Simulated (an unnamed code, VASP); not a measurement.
## Ta (100) in two plane-wave programs

Wanted: the spread between two codes on one cell, functional and k mesh. The cell is taken from a series of runs on this material, whose earlier steps may have relaxed, scaled, displaced or heated it; both programs get it as it stands.

Calculated with the unnamed code; plane waves, with VASP 6.6.1 beside it; PBE.

## (1) Starting point

The cell holds 9 atoms: 9 Ta. Cell: a = 3.310 Å, b = 3.310 Å, c = 31.240 Å, α = 90.0°, β = 90.0°, γ = 90.0°. Vacuum lies along c.

## (2) the unnamed code: single point, PBE

The unnamed code runs on its default PAW (the set named soft_2) files.

With cell and atoms fixed, the geometry can't cause a difference; cores, projectors, grids and the points listed under the comparison can.

Contents of input.yaml:

```yaml
crystal:
  lattice:
    - [3.31, 0.0, 0.0]
    - [0.0, 3.31, 0.0]
    - [0.0, 0.0, 31.24]
  atoms:
    - { symbol: Ta, position: [0.0, 0.0, 0.2880921895] }
    - { symbol: Ta, position: [0.5, 0.5, 0.3410691421] }
    - { symbol: Ta, position: [0.0, 0.0, 0.3940460948] }
    - { symbol: Ta, position: [0.5, 0.5, 0.4470230474] }
    - { symbol: Ta, position: [0.0, 0.0, 0.5] }
    - { symbol: Ta, position: [0.5, 0.5, 0.5529769526] }
    - { symbol: Ta, position: [0.0, 0.0, 0.6059539052] }
    - { symbol: Ta, position: [0.5, 0.5, 0.6589308579] }
    - { symbol: Ta, position: [0.0, 0.0, 0.7119078105] }
kpoints:
  mp_grid: { grid: [16, 16, 1] }
hamiltonian:
  xc: pbe
scf:
  occupations: { method: fermi_dirac, width: 0.1 }
  convergence: { dr2_threshold: 1.0e-10 }
efield:
  axis: 3
  dipole_correction: true
  ramp_position: 0.97
  ramp_width: 0.06
  amplitude: 0
output:
  forces: true
  write_potential: true
  write_density: true
  volumetric_format: npy
```

Launch:

```sh
dft run input.yaml --threads 4 --pin off --max-ram 6144MiB --backend cpu --events-out ev --progress --plain --runs-dir out
```

Numbers of over 12 decimals in the logs are rounded to 6 here.

Output:

```text
Engine: dft, x86_64-unknown-linux-gnu
Pseudopotentials: kind: paw
Pseudopotential: Ta, paw, valence charge 13, recommended cutoff 420 eV (normal), Ta.paw
Functional definition: PBE
  parameter kappa = 0.804
  parameter beta = 0.066725
  exchange = pbe_x(kappa = kappa, mu = beta*pi^2/3)
  correlation = pbe_c(beta = beta)
Crystal: 9 atoms, lattice volume = 342.269 Å³
Basis set: ecut = 420 eV, 6737 PW (Γ), exchange–correlation on 48×48×432 points (8 copies of the dense FFT grid, shifted against one another)
Bands: 71, of which v1, the nominal top of the filled ones, is band 59 counted from 1 (58 counted from 0)
Symmetry: 8 space group operations
k-points: 45 of 256
Non-local potential: Ta, projectors of the file, l = 0: 3, l = 1: 2, l = 2: 2, l = 3: 1
PAW form: soft (Blöchl's): semilocal exchange-correlation on the pseudo side does not see the compensation charge
PAW one-centre angular grid: Ta, 590 points (default); XC on 64 Gauss nodes
Initial density: superposition of atomic densities (neutral atoms: chi_scale 0, normalization atom), corrected by the library's trained network
Initial wavefunctions: pseudopotential atomic-orbital guess
Functional: x = pbe(κ = 0.804, μ = 0.219515), c = pbe(β = 0.066725)
SCF iter   1: F=—  HF=-89386.939592 eV  |F-HF|=—  |Δ(HF+E_count)|=         —  Δρ=1.03e-2  dr2=1.45e1  ethr=1.77e-3  p=0.000 e·Å  D=2.81e-13 V/Å  ΔV_dip=-0.00 eV  dr2_dipole=2.98e-7  V_vac-E_F(+/−)=4.34/4.34 eV  ⟨swp⟩=8.6  Hψ=14967  notcnv=0
efield: sawtooth ramp at fractional position 0.9700 (set: `efield.ramp_position`, or a place that a band, a saddle search or an elastic batch's reference lends), width 0.0600; the density the first Hamiltonian is built on has a dipole p = 0.000 e·Å; the dipole correction subtracts the counter field D = 2.81e-13 V/Å, which shifts the + side's vacuum level by -0.00 eV against the − side's; the planar-averaged density in the ramp window peaks in size at 3.3e-5 e/Å³
preconditioner: auto → LDOS  [metal: Δε(μ)=0.005 eV  Ē_g=3.779 eV  σ=0.100 eV  W_gap=0.01  n_scr=74 (ndim 8)  ℏωp=13.5 eV  f_vac=0.457  D(μ)=8.99/eV (n_scr^D=64)  β→1.0]
SCF iter   2: F=—  HF=-89386.737931 eV  |F-HF|=—  |Δ(HF+E_count)|=   2.02e-1  Δρ=4.82e-3  dr2=1.44e0  ethr=1.77e-3  p=0.000 e·Å  D=2.69e-5 V/Å  ΔV_dip=-0.00 eV  dr2_dipole=2.34e-6  V_vac-E_F(+/−)=3.82/3.83 eV  ⟨swp⟩=3.8  Hψ=4608  notcnv=0
SCF iter   3: F=—  HF=-89386.705285 eV  |F-HF|=—  |Δ(HF+E_count)|=   3.26e-2  Δρ=8.34e-4  dr2=3.65e-2  ethr=1.23e-3  p=-0.000 e·Å  D=-2.04e-6 V/Å  ΔV_dip=0.00 eV  dr2_dipole=5.70e-9  V_vac-E_F(+/−)=3.99/3.99 eV  ⟨swp⟩=1.9  Hψ=3369  notcnv=0
SCF iter   4: F=—  HF=-89386.706019 eV  |F-HF|=—  |Δ(HF+E_count)|=   7.34e-4  Δρ=2.17e-4  dr2=3.54e-4  ethr=3.12e-5  p=0.000 e·Å  D=2.02e-7 V/Å  ΔV_dip=-0.00 eV  dr2_dipole=2.71e-9  V_vac-E_F(+/−)=3.97/3.97 eV  ⟨swp⟩=1.8  Hψ=3632  notcnv=0
SCF iter   5: F=—  HF=-89386.706032 eV  |F-HF|=—  |Δ(HF+E_count)|=   1.23e-5  Δρ=9.45e-5  dr2=1.79e-4  ethr=3.02e-7  p=-0.000 e·Å  D=-8.06e-7 V/Å  ΔV_dip=0.00 eV  dr2_dipole=3.06e-10  V_vac-E_F(+/−)=3.98/3.98 eV  ⟨swp⟩=3.1  Hψ=5970  notcnv=0
SCF iter   6: F=—  HF=-89386.706049 eV  |F-HF|=—  |Δ(HF+E_count)|=   1.75e-5  Δρ=4.14e-5  dr2=3.91e-5  ethr=1.53e-7  p=0.000 e·Å  D=4.89e-8 V/Å  ΔV_dip=-0.00 eV  dr2_dipole=7.69e-11  V_vac-E_F(+/−)=3.99/3.99 eV  ⟨swp⟩=2.4  Hψ=4655  notcnv=0
SCF iter   7: F=—  HF=-89386.706061 eV  |F-HF|=—  |Δ(HF+E_count)|=   1.16e-5  Δρ=7.94e-6  dr2=1.09e-6  ethr=3.35e-8  p=-0.000 e·Å  D=-9.25e-8 V/Å  ΔV_dip=0.00 eV  dr2_dipole=8.23e-14  V_vac-E_F(+/−)=3.99/3.99 eV  ⟨swp⟩=2.2  Hψ=4178  notcnv=0
SCF iter   8: F=—  HF=-89386.706395 eV  |F-HF|=—  |Δ(HF+E_count)|=   3.34e-4  Δρ=2.68e-6  dr2=5.41e-8  ethr=9.30e-10  p=-0.000 e·Å  D=-6.81e-8 V/Å  ΔV_dip=0.00 eV  dr2_dipole=1.54e-12  V_vac-E_F(+/−)=3.99/3.99 eV  ⟨swp⟩=2.7  Hψ=5601  notcnv=0
SCF iter   9: F=—  HF=-89386.706395 eV  |F-HF|=—  |Δ(HF+E_count)|=   3.46e-8  Δρ=9.36e-7  dr2=5.62e-9  ethr=4.63e-11  p=-0.000 e·Å  D=-2.00e-8 V/Å  ΔV_dip=0.00 eV  dr2_dipole=2.19e-13  V_vac-E_F(+/−)=4.00/4.00 eV  ⟨swp⟩=2.4  Hψ=5731  notcnv=0
SCF iter  10: F=—  HF=-89386.706395 eV  |F-HF|=—  |Δ(HF+E_count)|=   3.51e-9  Δρ=2.90e-7  dr2=4.20e-10  ethr=4.80e-12  p=-0.000 e·Å  D=-1.23e-8 V/Å  ΔV_dip=0.00 eV  dr2_dipole=2.19e-14  V_vac-E_F(+/−)=4.00/4.00 eV  ⟨swp⟩=2.8  Hψ=6502  notcnv=0
SCF iter  11: F=-89386.706395 eV  HF=-89386.706395 eV  |F-HF|=1.46e-11  |Δ(HF+E_count)|=  6.40e-10  Δρ=7.39e-8  dr2=3.53e-11  ethr=1.00e-12  p=-0.000 e·Å  D=-3.65e-9 V/Å  ΔV_dip=0.00 eV  dr2_dipole=2.50e-15  V_vac-E_F(+/−)=4.00/4.00 eV  ⟨swp⟩=14.4  Hψ=20778  notcnv=0
SCF 1 converged in 11 iterations: F = -89386.706395 eV  dr2 = 3.53e-11
  greatest PAW one-centre occupation: 0.999 electrons in one spin orbital (limit 2), on the Ta atom at site 4 (counted from 0), in its partial waves of l = 0
WARN: The output density's exchange-correlation potential varies sharply where the density is thin. Do not read a vacuum level from v_tot or v_xc, or from such a field of the output density. On a cell that repeats whose density bears no net charge and no dipole along the vacuum's axis use v_es (v_loc + v_h of the components); under efield.dipole_correction with no amplitude use v_es + v_field, which holds any externa [...]
SCF converged after 11 iterations
Free energy (F): -89386.706395 eV
Harris-Foulkes:  -89386.706395 eV  (|F-HF|=1.46e-11)
Internal energy: -89386.371628 eV  (E = F + TS)
E sigma→0 (E₀):  -89386.539012 eV
Entropy (-TS):   -0.334766 eV (-37.196 meV/atom)
Fermi energy:    6.944592 eV
Dipole field:    D = -0.000000 V/Å  (p = -0.000000 e·Å, saw-weighted, corrected)
Work function:   Φ+ = 3.9952 eV   Φ− = 3.9952 eV
Levels:          The Fermi level and band energies are counted from a zero that moves with the ramp; work functions are not
--- Per-component energies (eV) ---
  E_band       = -2322.737544
  E_kinetic    = 3279.863241
  E_local      = -166685.747453  (includes V_loc(G=0)·N_el)
  E_nonlocal   = 131.890755
  E_hartree    = 81896.039998
  E_xc         = -1958.895149
  E_vxc        = -1826.716241  (∫ρ·V_xc dr)
  E_paw        = -75567.892213  (= ΣΔE_a)
  E_vpaw       = -1014.108182  (= ΣTr[D̂ρ^β])
  E_aug_tail   = 0.001257  (compensation charges beyond the density's cutoff)
  E_efield     = 0.000000  (sawtooth field / dipole correction)
  E_vefield    = 0.000000  (∫n·V_field dr)
  E_ewald      = 69518.367936
  E_smearing   = -0.334766  (= −TS)
  E_closure    = -0.000000  (closes the sum)
  Σ components = -89386.706395   (vs F -89386.706395, Δ=0.00e0)
--- Forces (eV/Å), atoms counted from 1 ---
  atom   1  Ta     0.00000000     0.00000000     1.26328656
  atom   2  Ta    -0.00000000     0.00000000    -1.18465464
  atom   3  Ta     0.00000000     0.00000000    -0.41092723
  atom   4  Ta    -0.00000000     0.00000000     0.28949262
  atom   5  Ta     0.00000000     0.00000000     0.00000000
  atom   6  Ta     0.00000000     0.00000000    -0.28949263
  atom   7  Ta    -0.00000000     0.00000000     0.41092717
  atom   8  Ta     0.00000000     0.00000000     1.18465471
  atom   9  Ta     0.00000000     0.00000000    -1.26328647
  max |Σ_I F_I| component: 8.42e-8 eV/Å
--- Band table (eV; the first three rows and the last of 45) ---
  k-point 0: bands = [... 55 lower, 7.4551, 7.4551, 7.6362, 7.6362, 7.7123, 7.7123, 7.7156, 7.9232, ... 8 higher]
  k-point 1: bands = [... 55 lower, 7.3921, 7.4437, 7.5258, 7.5543, 7.5951, 7.6288, 7.7790, 7.8550, ... 8 higher]
  k-point 2: bands = [... 55 lower, 7.1492, 7.1947, 7.2487, 7.4995, 7.6426, 7.6960, 7.7212, 7.7304, ... 8 higher]
  k-point 44: bands = [... 55 lower, 6.3060, 6.3060, 7.0722, 7.0722, 7.9450, 7.9450, 9.1368, 9.1368, ... 8 higher]
```

The job ended after 27 s (4 threads of Intel Xeon Platinum 8488C (Sapphire Rapids), shared host; peak memory 1.3 GiB).

## (3) VASP: single point, PBE

The same cell, functional, mesh and smearing now go to VASP, with its own data sets.

Lines of VASP's logs that name or quote its potential files are left out.

Contents of INCAR:

```
SYSTEM = Ta
PREC = Accurate
ENCUT = 400
EDIFF = 1E-06
NELM = 120
ISMEAR = -1
SIGMA = 0.1
LREAL = .FALSE.
ALGO = Normal
GGA = PE
NBANDS = 61
LASPH = .TRUE.
LORBIT = 11
LWAVE = .FALSE.
LCHARG = .FALSE.
ISIF = 2
LDIPOL = .TRUE.
IDIPOL = 3
DIPOL = 0.5 0.5 0.5
LVHAR = .TRUE.
GGA_COMPAT = .FALSE.
NELMDL = -8
KPAR = 2
```

Contents of POSCAR:

```
Ta
1.0
    3.3100000000      0.0000000000      0.0000000000
    0.0000000000      3.3100000000      0.0000000000
    0.0000000000      0.0000000000     31.2400000000
Ta
9
Direct
    0.0000000000      0.0000000000      0.2880921895
    0.5000000000      0.5000000000      0.3410691421
    0.0000000000      0.0000000000      0.3940460948
    0.5000000000      0.5000000000      0.4470230474
    0.0000000000      0.0000000000      0.5000000000
    0.5000000000      0.5000000000      0.5529769526
    0.0000000000      0.0000000000      0.6059539052
    0.5000000000      0.5000000000      0.6589308579
    0.0000000000      0.0000000000      0.7119078105
```

Contents of KPOINTS:

```
Automatic mesh
0
Gamma
16 16 1
0 0 0
```

The projector-augmented-wave data sets are Ta_pv (PBE family, release 64).

Launch:

```sh
mpirun -np 2 vasp_std
```

Output:

```text
[banner, memory and clock lines left out]
running    2 mpi-ranks, on    1 nodes
 distrk:  each k-point on    1 cores,    2 groups
 distr:  one band on    1 cores,    1 groups

 POSCAR found type information on POSCAR Ta
 POSCAR found :  1 types and       9 ions
 LDA part: xc-table for (Slater+PW92), standard interpolation
 POSCAR, INCAR and KPOINTS ok, starting setup
 FFT: planning ... GRIDC
 FFT: planning ... GRID_SOFT
 FFT: planning ... GRID
 WAVECAR not read
 entering main loop
       N       E                     dE             d eps       ncg     rms          rms(c)
DAV:   1     0.795100391456E+03    0.79510E+03   -0.50728E+04  6978   0.123E+03
DAV:   2    -0.731284450362E+02   -0.86823E+03   -0.84637E+03  6285   0.379E+02
DAV:   3    -0.111290813211E+03   -0.38162E+02   -0.36552E+02  7066   0.681E+01
DAV:   4    -0.112945942788E+03   -0.16551E+01   -0.16226E+01  7484   0.125E+01
DAV:   5    -0.113007897574E+03   -0.61955E-01   -0.61642E-01  7535   0.207E+00
DAV:   6    -0.113010169862E+03   -0.22723E-02   -0.22666E-02  7532   0.373E-01
DAV:   7    -0.113010318842E+03   -0.14898E-03   -0.14879E-03  7506   0.745E-02
DAV:   8    -0.113010328136E+03   -0.92942E-05   -0.92851E-05  6452   0.156E-02    0.390E+01
DAV:   9    -0.177240125227E+03   -0.64230E+02   -0.41611E+02  8296   0.693E+01    0.336E+01
DAV:  10    -0.132123161406E+03    0.45117E+02   -0.11040E+03  8353   0.545E+01    0.297E+01
DAV:  11    -0.114742216295E+03    0.17381E+02   -0.19726E+02  7008   0.366E+01    0.151E+01
DAV:  12    -0.105987937375E+03    0.87543E+01   -0.38099E+01  7284   0.179E+01    0.842E+00
DAV:  13    -0.104099358423E+03    0.18886E+01   -0.58431E+00  7724   0.850E+00    0.560E+00
DAV:  14    -0.103710577542E+03    0.38878E+00   -0.63277E-01  7231   0.306E+00    0.476E+00
[...]
DAV:  27    -0.102780938673E+03   -0.22145E-04   -0.76102E-06  5812   0.119E-02    0.479E-03
DAV:  28    -0.102780958093E+03   -0.19420E-04   -0.49871E-06  4618   0.730E-03    0.156E-03
DAV:  29    -0.102780963021E+03   -0.49279E-05   -0.80155E-07  3959   0.348E-03    0.106E-03
DAV:  30    -0.102780967547E+03   -0.45262E-05   -0.79878E-07  3866   0.219E-03    0.986E-04
DAV:  31    -0.102780969804E+03   -0.22572E-05   -0.18437E-07  3702   0.117E-03    0.470E-04
DAV:  32    -0.102780971961E+03   -0.21570E-05   -0.63001E-08  3500   0.759E-04    0.393E-04
DAV:  33    -0.102780974135E+03   -0.21739E-05   -0.15529E-07  3649   0.787E-04    0.217E-04
DAV:  34    -0.102780974928E+03   -0.79333E-06   -0.23729E-08  3316   0.500E-04
   1 F= -.10278097E+03 E0= -.10261356E+03  d E =-.334835E+00
```

Parts of OUTCAR (step 3):

```text
ion  position               nearest neighbor table
   1  0.000  0.000  0.288-   2 2.87   2 2.87   2 2.87   2 2.87   3 3.31
   2  0.500  0.500  0.341-   1 2.87   1 2.87   1 2.87   1 2.87   3 2.87   3 2.87   3 2.87   3 2.87
                             4 3.31
   3  0.000  0.000  0.394-   4 2.87   4 2.87   4 2.87   4 2.87   2 2.87   2 2.87   2 2.87   2 2.87
                             5 3.31   1 3.31
   4  0.500  0.500  0.447-   5 2.87   5 2.87   5 2.87   5 2.87   3 2.87   3 2.87   3 2.87   3 2.87
                             6 3.31   2 3.31
   5  0.000  0.000  0.500-   4 2.87   6 2.87   4 2.87   6 2.87   4 2.87   6 2.87   4 2.87   6 2.87
                             3 3.31   7 3.31
   6  0.500  0.500  0.553-   5 2.87   5 2.87   5 2.87   5 2.87   7 2.87   7 2.87   7 2.87   7 2.87
                             4 3.31   8 3.31
   7  0.000  0.000  0.606-   6 2.87   6 2.87   6 2.87   6 2.87   8 2.87   8 2.87   8 2.87   8 2.87
                             5 3.31   9 3.31
   8  0.500  0.500  0.659-   9 2.87   9 2.87   9 2.87   9 2.87   7 2.87   7 2.87   7 2.87   7 2.87
                             6 3.31
   9  0.000  0.000  0.712-   8 2.87   8 2.87   8 2.87   8 2.87   7 3.31

  LATTYP: Found a simple tetragonal cell.
 ALAT       =     3.3100000000
 C/A-ratio  =     9.4380664653

 Subroutine GETGRP returns: Found 16 space group operations
 (whereof 16 operations were pure point group operations)

The static configuration has the point symmetry D_4h.

 Found     45 irreducible k-points:

   k-points           NKPTS =     45   k-points in BZ     NKDIM =     45   number of bands    NBANDS=     61

   dimension x,y,z NGX =    24 NGY =   24 NGZ =  210
   dimension x,y,z NGXF=    48 NGYF=   48 NGZF=  420

   ENCUT  =  400.0 eV  29.40 Ry    5.42 a.u.   5.40  5.40 50.94*2*pi/ulx,y,z

   NELECT =      99.0000    total number of electrons

 k-points in reciprocal lattice and weights: Automatic mesh
   0.00000000  0.00000000  0.00000000       0.004
   0.06250000  0.00000000  0.00000000       0.016
   0.12500000  0.00000000  0.00000000       0.016
   0.18750000  0.00000000  0.00000000       0.016
   0.25000000  0.00000000  0.00000000       0.016
   0.31250000  0.00000000  0.00000000       0.016
   0.37500000  0.00000000  0.00000000       0.016
   0.43750000  0.00000000  0.00000000       0.016
   0.50000000  0.00000000  0.00000000       0.008
[...]
0.50000000  0.43750000  0.00000000       0.016
   0.50000000  0.50000000  0.00000000       0.004

 dipolmoment           0.000000      0.000000      0.000000 electrons x Angstroem

 average (electrostatic) potential at core
       1 -42.4942       2 -41.4537       3 -41.3112       4 -41.2412       5 -41.1944
       6 -41.2412       7 -41.3112       8 -41.4537       9 -42.4942

 E-fermi :   0.7115

 k-point     1 :       0.0000    0.0000    0.0000
  band No.  band energies     occupation
    ...
     40      -1.3875      2.00000
     41      -0.3935      1.99997
     42       0.6407      1.33972
     43       0.6421      1.33349
     44       0.7635      0.74558
     45       1.2212      0.01215
     46       1.2212      0.01215
     47       1.2215      0.01212
     48       1.2215      0.01212
     49       1.4029      0.00198
    ...

 k-point     2 :       0.0625    0.0000    0.0000
  band No.  band energies     occupation
    ...
     40      -1.3656      2.00000
     41      -0.4192      1.99998
     42       0.5651      1.62405
     43       0.6137      1.45344
     44       0.6530      1.28426
     45       1.0696      0.05418
     46       1.1098      0.03656
     47       1.1589      0.02254
     48       1.2093      0.01368
     49       1.2925      0.00597
    ...

 k-point     3 :       0.1250    0.0000    0.0000
  band No.  band energies     occupation
    ...
     42       0.3187      1.96138
     43       0.5141      1.75608
     44       0.6172      1.43939
     45       0.7330      0.89272
     46       0.7671      0.72881
     47       0.9159      0.22927
     48       0.9616      0.15154
     49       1.0143      0.09229
     50       1.2663      0.00776
     51       1.4089      0.00187
    ...

  Total       -5.2553107     -5.2553107     -3.1865980      0.0000000      0.0000000      0.0000000
  in kB      -24.6003888    -24.6003888    -14.9166346      0.0000000      0.0000000      0.0000000
  external PRESSURE =     -21.3724707 kB  Pullay stress =       0.0000000 kB

  energy-cutoff  :      400.00
  volume of cell :      342.27
      direct lattice vectors                 reciprocal lattice vectors
     3.310000000  0.000000000  0.000000000     0.302114804  0.000000000  0.000000000
     0.000000000  3.310000000  0.000000000     0.000000000  0.302114804  0.000000000
     0.000000000  0.000000000 31.240000000     0.000000000  0.000000000  0.032010243

 POSITION                                       TOTAL-FORCE (eV/Angst)
 -----------------------------------------------------------------------------------
      0.00000      0.00000      9.00000         0.000000      0.000000      1.262736
      1.65500      1.65500     10.65500         0.000000     -0.000000     -1.195048
      0.00000      0.00000     12.31000        -0.000000      0.000000     -0.412260
      1.65500      1.65500     13.96500         0.000000      0.000000      0.289577
      0.00000      0.00000     15.62000         0.000000     -0.000000      0.000000
      1.65500      1.65500     17.27500         0.000000     -0.000000     -0.289577
      0.00000      0.00000     18.93000         0.000000     -0.000000      0.412260
      1.65500      1.65500     20.58500         0.000000     -0.000000      1.195048
      0.00000      0.00000     22.24000        -0.000000      0.000000     -1.262736
 -----------------------------------------------------------------------------------
    total drift:                                0.000000     -0.000000      0.000000

  FREE ENERGIE OF THE ION-ELECTRON SYSTEM (eV)
  ---------------------------------------------------
  free  energy   TOTEN  =      -102.7809749282 eV

  energy  without entropy=     -102.4461399017  energy(sigma->0) =     -102.61355741

 vacuum level on the upper side and lower side of the slab         4.706         4.706

 total charge
# of ion       s       p       d       tot
------------------------------------------
    1        0.372   6.066   2.254   8.691
    2        0.373   6.170   2.359   8.902
    3        0.367   6.172   2.378   8.917
    4        0.369   6.170   2.381   8.921
    5        0.370   6.167   2.390   8.926
    6        0.369   6.170   2.381   8.921
    7        0.367   6.172   2.378   8.917
    8        0.373   6.170   2.359   8.902
    9        0.372   6.066   2.254   8.691
--------------------------------------------------
tot          3.332  55.323  21.133  79.788

[... 3 further parts left out ...]
```

## (4) Comparison

Known differences besides the potentials themselves: the data sets hold 117 valence electrons in the unnamed code (on its default PAW (the set named soft_2) files) and 99 in VASP; the cutoff is 420 eV in the unnamed code and 400 eV in VASP. Total energies have different zeros and are not compared.

The two programs side by side:

| quantity | unnamed code | VASP | difference |
| --- | --- | --- | --- |
| work function, lower of the two faces (eV) | 4.00 | 3.99 | 0.00 |
| work function, higher of the two faces (eV) | 4.00 | 3.99 | 0.00 |

Forces (eV/Å; atoms numbered as in POSCAR):

| atom | unnamed code x, y, z | VASP x, y, z |
| --- | --- | --- |
| Ta1 | 0.000, 0.000, 1.263 | 0.000, 0.000, 1.263 |
| Ta2 | 0.000, 0.000, -1.185 | 0.000, 0.000, -1.195 |
| Ta3 | 0.000, 0.000, -0.411 | 0.000, 0.000, -0.412 |
| Ta4 | 0.000, 0.000, 0.289 | 0.000, 0.000, 0.290 |
| Ta5 | 0.000, 0.000, 0.000 | 0.000, 0.000, 0.000 |
| Ta6 | 0.000, 0.000, -0.289 | 0.000, 0.000, -0.290 |
| Ta7 | 0.000, 0.000, 0.411 | 0.000, 0.000, 0.412 |
| Ta8 | 0.000, 0.000, 1.185 | 0.000, 0.000, 1.195 |
| Ta9 | 0.000, 0.000, -1.263 | 0.000, 0.000, -1.263 |

The forces differ by 2.9 meV/Å r.m.s., which is 0.6 % of the r.m.s. force of 0.493 eV/Å (both taken over all components). Where the cell holds vacuum, a pressure given here is an average over it and none of the material.

## (5) Summary of results

| Property | Result |
| --- | --- |
| r.m.s. force difference (single point, PBE) | 0.58 % of the r.m.s. force |

In words: The r.m.s. force difference is 0.58 % of the r.m.s. force (single point, PBE), within the 3 % picked in this series as the mark of a large difference. The data sets hold unlike numbers of valence electrons (117 in the unnamed code and 99 in VASP), so part of the differences may come from the potentials. How closely two codes agree says nothing of how well the functional describes the real material.

[Lines on the potential files, build, host, timing and source positions are cut from VASP's logs without a mark.]

[Logs are printed without paths, hosts, clocks, repeated set-up lines and the standing remarks that a program may print on its own settings, such as how far it seeks lower states.]

[Hosts, paths, dates, database ids (printed as entryN), source tags and the programs' standing remarks are cut or masked in the printed files.]

[VASP runs that did not converge can be left out without a line of their own.]
